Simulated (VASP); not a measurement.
Data:

```yaml
crystal:
  lattice:
    - [1.27756, -2.21280, 0.00000]
    - [1.27756, 2.21280, 0.00000]
    - [0.00000, 0.00000, 4.22543]
  atoms:
    - { symbol: B, position: [0.66667, 0.33333, 0.50024] }
    - { symbol: B, position: [0.33333, 0.66667, 0.00024] }
    - { symbol: N, position: [0.66667, 0.33333, 0.87476] }
    - { symbol: N, position: [0.33333, 0.66667, 0.37476] }
```

All values below come from PBE GGA, VASP's PBE PAW potentials (set 64) (plane waves; VASP). Settings: 520 eV cut-off, 10×10×5 Γ-centred mesh, Gaussian smearing of 0.010 eV, potentials B N.

Problem. Give the electronic dielectric tensor ε∞ (DFPT, local fields included).

Solution. 
```
4.57  0.00  0.00
0.00  4.57  0.00
0.00  0.00  4.73
```

Problem. Give the Born effective charges.

Solution. 
```json
[
 {"atom": "B1", "Z*xx": "1.85", "Z*yy": "1.85", "Z*zz": "1.95", "mean": "1.88"},
 {"atom": "B2", "Z*xx": "1.85", "Z*yy": "1.85", "Z*zz": "1.95", "mean": "1.88"},
 {"atom": "N3", "Z*xx": "-1.85", "Z*yy": "-1.85", "Z*zz": "-1.95", "mean": "-1.88"},
 {"atom": "N4", "Z*xx": "-1.85", "Z*yy": "-1.85", "Z*zz": "-1.95", "mean": "-1.88"}
]
```

Problem. And the static tensor with the ions free?

Solution. 
```
6.70  0.00  0.00
0.00  6.70  0.00
0.00  0.00  7.24
```

Problem. Which frequencies do the optical Γ-point modes have (no LO-TO splitting)?

Solution. 472 (×2), 942 (×2), 953, 1009, 1042 (×2), 1110 cm⁻¹.

The compound is BN in the wurtzite structure, a metastable high-pressure form. It was relaxed first.
